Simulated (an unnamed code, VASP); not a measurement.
## OsCl2 (1T OsCl2 monolayer) in two plane-wave programs

One calculation is typed for both programs; each brings its own data sets. How far apart do they land? Of the first pair: The structure shown is the start of the unnamed-code relaxation below; VASP solves that cell, so the two are compared at the walk's first step.

Calculated with the unnamed code; plane waves, with VASP 6.6.1 beside it; PBE.

### Step 1. The structure

The cell holds 3 atoms: 1 Os and 2 Cl. Its edges and angles: a = 3.375 Å, b = 3.375 Å, c = 15.840 Å, α = 90.0°, β = 90.0°, γ = 120.0°. As first built, before any earlier steps moved the atoms or strained the cell (in the runner's words): own sheet built from covalent radii; start for a relaxation. Vacuum lies along c.

As a file:

```cif
data_structure
_symmetry_space_group_name_H-M 'P 1'
_symmetry_Int_Tables_number 1
_cell_length_a 3.3751
_cell_length_b 3.3751
_cell_length_c 15.8400
_cell_angle_alpha 90.000
_cell_angle_beta 90.000
_cell_angle_gamma 120.000
_cell_volume 156.27
loop_
_atom_site_label
_atom_site_type_symbol
_atom_site_fract_x
_atom_site_fract_y
_atom_site_fract_z
_atom_site_occupancy
Os1 Os 0.00000 0.00000 0.50000 1
Cl2 Cl 0.33333 0.66667 0.58961 1
Cl3 Cl 0.66667 0.33333 0.41039 1
```

### Step 2. The unnamed code: relaxation, PBE

The unnamed code runs on its default PAW (the set named soft_2) files.

The two programs are compared at the cell with which this relaxation starts, whose forces are those of its first step.

File input.yaml:

```yaml
crystal:
  lattice:
    - [3.37512, 0.0, 0.0]
    - [-1.68756, 2.92294, 0.0]
    - [0.0, 0.0, 15.84]
  atoms:
    - { symbol: Os, position: [0.0, 0.0, 0.5], spin: 2.0 }
    - { symbol: Cl, position: [0.33333333, 0.66666667, 0.58961115] }
    - { symbol: Cl, position: [0.66666667, 0.33333333, 0.41038885] }
magnetization:
  spin_polarized: true
kpoints:
  mp_grid: { grid: [6, 6, 1] }
scf:
  occupations: { method: fermi_dirac, width: 0.05 }
  max_iter: 100
hamiltonian:
  xc: pbe
relax:
  adjacent_minimum: "off"
  f_tol: 0.05
  max_steps: 40
  cell: { fix: [c, alpha, beta] }
```

Started as:

```
> dft run input.yaml --threads 4 --pin off --max-ram 10240MiB --backend cpu --events-out ev --progress --plain --runs-dir out
```

Numbers of over 12 decimals in the logs are rounded to 6 here.

The log of the run:

```text
Engine: dft, aarch64-unknown-linux-gnu
Pseudopotentials: kind: paw
Pseudopotential: Os, paw, valence charge 16, recommended cutoff 420 eV (normal), Os.paw
Pseudopotential: Cl, paw, valence charge 7, recommended cutoff 420 eV (normal), Cl.paw
Functional definition: PBE
  parameter kappa = 0.804
  parameter beta = 0.066725
  exchange = pbe_x(kappa = kappa, mu = beta*pi^2/3)
  correlation = pbe_c(beta = beta)
Crystal: 3 atoms, lattice volume = 156.266 Å³
Basis set: ecut = 420 eV, 3065 PW (Γ), exchange–correlation on 48×48×216 points (8 copies of the dense FFT grid, shifted against one another)
Bands: 20, of which v1, the nominal top of the filled ones, is band 15 counted from 1 (14 counted from 0)
Symmetry: 12 space group operations
Space group: P-3m1 (ITA 164), of the structure as read, at distance tolerance 5.4e-5 Å
Magnetic group: BNS 164.85 (UNI 1315), of the structure as read, at distance tolerance 5.4e-5 Å
k-points: 7 of 36
Non-local potential: Os, projectors of the file, l = 0: 3, l = 1: 2, l = 2: 2, l = 3: 1
Non-local potential: Cl, projectors of the file, l = 0: 2, l = 1: 2, l = 2: 2
PAW form: soft (Blöchl's): semilocal exchange-correlation on the pseudo side does not see the compensation charge
PAW one-centre angular grid: Os, 590 points (default); XC on 64 Gauss nodes
PAW one-centre angular grid: Cl, 110 points (default); XC on 64 Gauss nodes
Initial density: superposition of atomic densities (neutral atoms: chi_scale 0, normalization atom)
Starting moments: Σ|m| = 2 μB on 1 of 3 sites
Initial wavefunctions: pseudopotential atomic-orbital guess
Functional: x = pbe(κ = 0.804, μ = 0.219515), c = pbe(β = 0.066725)
iter 1 solved again at ethr=1.69e-3 eV; its pass at ethr=3.10e-3 eV (dr2=5.07e-1 eV) is discarded
SCF iter   1: F=—  HF=-13540.729861 eV  |F-HF|=—  |Δ(HF+E_count)|=         —  Δρ=1.88e-2 (↑1.45e-2 ↓1.88e-2)  dr2=5.10e-1  dr2_m=7.99e-2  M=1.395 μB ∫|m|=1.426 μB  β_m=0.30  ethr=1.69e-3  ⟨swp⟩=1.0  Hψ=2186  notcnv=0
Mixer restart at iter 1: flushing history
preconditioner: auto → LDOS  [metal: Δε(μ)=0.062 eV  Ē_g=10.678 eV  σ=0.050 eV  W_gap=0.30  n_scr=10 (ndim 8)  ℏωp=13.9 eV  f_vac=0.617  D(μ)=4.13/eV (n_scr^D=28)]
spin=Collinear: LDOS preconditioning applied to the charge; magnetization (m = ρ↑ − ρ↓) channel mixes plain (no charge-response kernel on spin).
SCF iter   2: F=—  HF=-13541.325512 eV  |F-HF|=—  |Δ(HF+E_count)|=   5.96e-1  Δρ=1.41e-2 (↑1.19e-2 ↓1.41e-2)  dr2=2.12e-1  dr2_m=7.29e-2  M=1.245 μB ∫|m|=1.288 μB  β_m=0.60  ethr=1.69e-3  ⟨swp⟩=2.0  Hψ=382  notcnv=0
SCF iter   3: F=—  HF=-13542.597487 eV  |F-HF|=—  |Δ(HF+E_count)|=         —  Δρ=1.95e-2 (↑1.95e-2 ↓1.75e-2)  dr2=1.09e-1  dr2_m=4.04e-1  M=0.002 μB ∫|m|=0.131 μB  β_m=1.00  ethr=7.06e-4  ⟨swp⟩=2.9  Hψ=597  notcnv=0  defer=2  κ⁻¹=1.0e0(r=1)
SCF iter   4: F=—  HF=-13542.478576 eV  |F-HF|=—  |Δ(HF+E_count)|=   1.19e-1  Δρ=2.89e-3 (↑2.89e-3 ↓2.82e-3)  dr2=7.00e-2  dr2_m=9.03e-4  M=0.000 μB ∫|m|=0.023 μB  β_m=0.60  ethr=1.67e-4  ⟨swp⟩=2.7  Hψ=584  notcnv=0  defer=2
SCF iter   5: F=—  HF=-13542.459477 eV  |F-HF|=—  |Δ(HF+E_count)|=   1.91e-2  Δρ=1.83e-3 (↑1.57e-3 ↓1.83e-3)  dr2=3.90e-3  dr2_m=1.40e-3  M=-0.000 μB ∫|m|=0.015 μB  β_m=0.59  ethr=1.67e-4  ⟨swp⟩=2.4  Hψ=637  notcnv=0
SCF iter   6: F=—  HF=-13542.462674 eV  |F-HF|=—  |Δ(HF+E_count)|=   3.20e-3  Δρ=4.75e-4 (↑3.82e-4 ↓4.75e-4)  dr2=3.36e-4  dr2_m=1.04e-4  M=0.000 μB ∫|m|=0.009 μB  β_m=0.60  ethr=1.30e-5  ⟨swp⟩=2.0  Hψ=462  notcnv=0
SCF iter   7: F=—  HF=-13542.462784 eV  |F-HF|=—  |Δ(HF+E_count)|=   1.10e-4  Δρ=1.68e-4 (↑1.29e-4 ↓1.68e-4)  dr2=2.29e-5  dr2_m=2.58e-5  M=0.000 μB ∫|m|=0.004 μB  β_m=0.64  ethr=1.12e-6  ⟨swp⟩=2.1  Hψ=458  notcnv=0
SCF iter   8: F=—  HF=-13542.462832 eV  |F-HF|=—  |Δ(HF+E_count)|=   4.84e-5  Δρ=7.07e-5 (↑5.92e-5 ↓7.07e-5)  dr2=1.70e-6  dr2_m=5.55e-6  M=0.000 μB ∫|m|=0.003 μB  β_m=0.80  ethr=7.62e-8  ⟨swp⟩=2.3  Hψ=507  notcnv=0
[...]
preconditioner: auto → none  [insulator: Δε(μ)=1.526 eV  Ē_g=10.525 eV  σ=0.050 eV  W_gap=1.00  n_scr=16 (ndim 8)  ℏωp=12.9 eV  f_vac=0.659  D(μ)=0.00/eV (n_scr^D=0)  ε∞_Penn≈2.5]
[...]
the starting moments were not kept: the SCF closed with an absolute magnetisation of 3.3e-6 μB, where they sum to 2 μB in size (1 site). That is at most 0.1 of that sum. Measured as dr2_m measures the in/out step, that magnetisation stands 1.9e-12 eV from none, at or under the dr2_threshold of 1.9e-7 eV: it is no larger than a step whose dr2_m would equal this threshold.
SCF 5 converged in 7 iterations: F = -13542.984039 eV  dr2 = 4.01e-10
relax step   5: F+E_penalty+E_count = -13542.98403863 eV  Δ(F+E_penalty+E_count) = -2.900e-4 eV  max|allowed force component| = 5.377e-3 eV/Å  Δτ_max = 0.0056 Å  P = -0.018 GPa  Ω = 182.913 Å³  energy of the carried Pulay correction = -1.367e-3 eV  fix = [c, alpha, beta]  reactions: c -0.018 GPa  (7 SCF iters, dr2 threshold 1.95e-7 eV, accepted)
Basis set: ecut = 420 eV, 3497 PW (Γ), exchange–correlation on 50×50×216 points (8 copies of the dense FFT grid, shifted against one another)
Initial wavefunctions: pseudopotential atomic-orbital guess (no wavefunctions were taken with the density)
[...]
preconditioner: auto → none  [insulator: Δε(μ)=1.527 eV  Ē_g=10.507 eV  σ=0.050 eV  W_gap=1.00  n_scr=16 (ndim 8)  ℏωp=12.9 eV  f_vac=0.659  D(μ)=0.00/eV (n_scr^D=0)  ε∞_Penn≈2.5]
SCF iter   2: F=—  HF=-13542.986553 eV  |F-HF|=—  |Δ(HF+E_count)|=   3.06e-3  Δρ=9.73e-5 (↑9.72e-5 ↓9.73e-5)  dr2=6.91e-5  dr2_m=2.54e-12  M=0.000 μB ∫|m|=0.000 μB  β_m=0.32  ethr=1.96e-7  ⟨swp⟩=2.0  Hψ=546  notcnv=0
SCF iter   3: F=—  HF=-13542.986241 eV  |F-HF|=—  |Δ(HF+E_count)|=   3.12e-4  Δρ=9.12e-5 (↑9.12e-5 ↓9.12e-5)  dr2=3.48e-6  dr2_m=2.97e-12  M=0.000 μB ∫|m|=0.000 μB  β_m=0.66  ethr=1.96e-7  ⟨swp⟩=2.1  Hψ=409  notcnv=0
SCF iter   4: F=—  HF=-13542.987194 eV  |F-HF|=—  |Δ(HF+E_count)|=   9.53e-4  Δρ=1.47e-5 (↑1.47e-5 ↓1.47e-5)  dr2=2.09e-6  dr2_m=3.13e-13  M=0.000 μB ∫|m|=0.000 μB  β_m=0.66  ethr=1.16e-8  ⟨swp⟩=3.9  Hψ=690  notcnv=0
SCF iter   5: F=—  HF=-13542.987223 eV  |F-HF|=—  |Δ(HF+E_count)|=   2.90e-5  Δρ=7.07e-6 (↑7.07e-6 ↓7.07e-6)  dr2=4.06e-7  dr2_m=8.94e-14  M=0.000 μB ∫|m|=0.000 μB  β_m=0.75  ethr=6.96e-9  ⟨swp⟩=2.0  Hψ=398  notcnv=0
SCF iter   6: F=—  HF=-13542.987228 eV  |F-HF|=—  |Δ(HF+E_count)|=   4.88e-6  Δρ=8.75e-7 (↑8.75e-7 ↓8.75e-7)  dr2=3.53e-9  dr2_m=1.70e-14  M=0.000 μB ∫|m|=0.000 μB  β_m=0.76  ethr=1.35e-9  ⟨swp⟩=3.7  Hψ=586  notcnv=0
SCF iter   7: F=—  HF=-13542.987228 eV  |F-HF|=—  |Δ(HF+E_count)|=   2.31e-7  Δρ=3.00e-7 (↑3.00e-7 ↓3.00e-7)  dr2=7.92e-10  dr2_m=1.62e-14  M=-0.000 μB ∫|m|=0.000 μB  β_m=0.81  ethr=1.18e-11  ⟨swp⟩=2.4  Hψ=496  notcnv=0
SCF iter   8: F=—  HF=-13542.987221 eV  |F-HF|=—  |Δ(HF+E_count)|=   7.14e-6  Δρ=1.28e-7 (↑1.27e-7 ↓1.28e-7)  dr2=1.43e-10  dr2_m=2.27e-16  M=-0.000 μB ∫|m|=0.000 μB  β_m=0.67  ethr=2.64e-12  ⟨swp⟩=4.0  Hψ=718  notcnv=0
SCF iter   9: F=—  HF=-13542.987221 eV  |F-HF|=—  |Δ(HF+E_count)|=  8.35e-10  Δρ=9.32e-8 (↑9.32e-8 ↓9.32e-8)  dr2=6.98e-11  dr2_m=5.51e-16  M=0.000 μB ∫|m|=0.000 μB  β_m=0.83  ethr=1.00e-12  ⟨swp⟩=1.4  Hψ=308  notcnv=0
SCF iter  10: F=—  HF=-13542.987221 eV  |F-HF|=—  |Δ(HF+E_count)|=  9.28e-11  Δρ=8.54e-8 (↑8.54e-8 ↓8.54e-8)  dr2=7.00e-11  dr2_m=1.42e-16  M=0.000 μB ∫|m|=0.000 μB  β_m=0.67  ethr=1.00e-12  ⟨swp⟩=2.1  Hψ=422  notcnv=0
SCF iter  11: F=-13542.987221 eV  HF=-13542.987221 eV  |F-HF|=8.00e-11  |Δ(HF+E_count)|=  2.66e-10  Δρ=4.09e-8 (↑4.09e-8 ↓4.09e-8)  dr2=1.63e-11  dr2_m=2.40e-17  M=0.000 μB ∫|m|=0.000 μB  ethr=1.00e-12  ⟨swp⟩=5.0  Hψ=1244  notcnv=0
the starting moments were not kept: the SCF closed with an absolute magnetisation of 9.7e-10 μB, where they sum to 2 μB in size (1 site). That is at most 0.1 of that sum. Measured as dr2_m measures the in/out step, that magnetisation stands 1.2e-19 eV from none, at or under the dr2_threshold of 3.0e-11 eV: it is no larger than a step whose dr2_m would equal this threshold.
SCF 6 converged in 11 iterations: F = -13542.987221 eV  dr2 = 1.63e-11
relax step   6: F+E_penalty+E_count = -13542.98722087 eV  Δ(F+E_penalty+E_count) = -3.182e-3 eV  max|allowed force component| = 4.975e-3 eV/Å  Δτ_max = 0.0000 Å  P = +0.017 GPa  Ω = 182.913 Å³  fix = [c, alpha, beta]  reactions: c -0.010 GPa  stress off target by 3.00e-2 GPa on what of the cell is left free  SCF on the basis re-selected at this cell (its energy is not comparable with the rows above)  (11 SCF iters)
basis re-selected at this cell: Δ(F+E_penalty+E_count) = -3.182e-3 eV, ΔP = +0.034 GPa vs the last step (what re-selecting the basis moved, of the pressure what is left beyond the Pulay correction that the steps carried, after the strain that the cell walked since its last selection, with what the two solves' SCF thresholds leave and, on support functions, any second-order correction that the steps lacked; it is no measure of the basis error at this ecutwfc). The dense FFT grid was sized anew with the basis: this SCF ran on 25×25×108 points, the steps before it on 24×24×108, so part of this shift can come from that change (see relax.cell in the input reference). [rest of the remark cut]
SCF converged after 11 iterations
Magnetization: 0.0000 μB (15.0000 up, 15.0000 down)
Absolute magnetization: 0.0000 μB (∫|ρ↑−ρ↓|, with the PAW one-centre terms)
Spin contamination: 0.0000 ħ² per cell (⟨S²⟩ above its minimum at these occupations)
Per-site moments (μB) at R_I (Å): [(3.9224976695093476e-11, 0.993520), (1.3761242248125194e-10, 0.993520), (1.3761239515187054e-10, 0.993520)]
Free energy (F): -13542.987221 eV
Harris-Foulkes:  -13542.987221 eV  (|F-HF|=8.00e-11)
Internal energy: -13542.987221 eV  (E = F + TS)
E sigma→0 (E₀):  -13542.987221 eV
Entropy (-TS):   -0.000000 eV (-0.000 meV/atom)
Fermi energy:    0.918929 eV
--- Per-component energies (eV) ---
  E_band       = -578.253473
  E_kinetic    = 891.194768
  E_local      = -13529.233183  (includes V_loc(G=0)·N_el)
  E_nonlocal   = 54.764734
  E_hartree    = 6368.344129
  E_xc         = -480.113604
  E_vxc        = -527.030400  (∫ρ·V_xc dr)
  E_paw        = -10331.216171  (= ΣΔE_a)
  E_vpaw       = -204.637442  (= ΣTr[D̂ρ^β])
  E_aug_tail   = 0.000111  (compensation charges beyond the density's cutoff)
  E_ewald      = 3483.271996
  E_smearing   = -0.000000  (= −TS)
  E_closure    = 0.000000  (closes the sum)
  Σ components = -13542.987221   (vs F -13542.987221, Δ=0.00e0)
--- Forces (eV/Å), atoms counted from 1 ---
  atom   1  Os     0.00000000     0.00000000     0.00000000
  atom   2  Cl    -0.00000000    -0.00000000    -0.00497475
  atom   3  Cl     0.00000000     0.00000000     0.00497475
  max |Σ_I F_I| component: 4.63e-18 eV/Å
--- Stress (GPa, compression-positive) ---
        0.029951      -0.000000      -0.000000
       -0.000000       0.029951      -0.000000
       -0.000000      -0.000000      -0.010119
  P = ⅓ Tr σ = 0.0166 GPa (0.166 kbar)
--- Relaxed structure (5 steps of the walk, 5 accepted, 1 SCFs on fresh bases) ---
  F+E_penalty+E_count = -13542.98722087 eV   max|allowed force component| = 4.975e-3 eV/Å   (the final SCF, on the basis selected at the relaxed cell)
  cell:  # Å, volume = 182.9127 Å³
    - [3.651564, 0.0, 0]
    - [-1.825782, 3.162348, 0]
    - [0, 0, 15.84]
  atoms:
    - { symbol: Os, position: [0, 0, 0.5] }
    - { symbol: Cl, position: [0.333333, 0.666667, 0.573525] }
    - { symbol: Cl, position: [0.666667, 0.333333, 0.426475] }
```

The job ended after 6.7 s (4 threads of Arm Neoverse V1, shared host; peak memory 0.45 GiB).

(Part 1 of 2 ends here.)

[Lines on the potential files, build, host, timing and source positions are cut from VASP's logs without a mark.]

[Logs are printed without paths, hosts, clocks, repeated set-up lines and the standing remarks that a program may print on its own settings, such as how far it seeks lower states.]

[Hosts, paths, dates, database ids (printed as entryN), source tags and the programs' standing remarks are cut or masked in the printed files.]

[VASP runs that did not converge can be left out without a line of their own.]
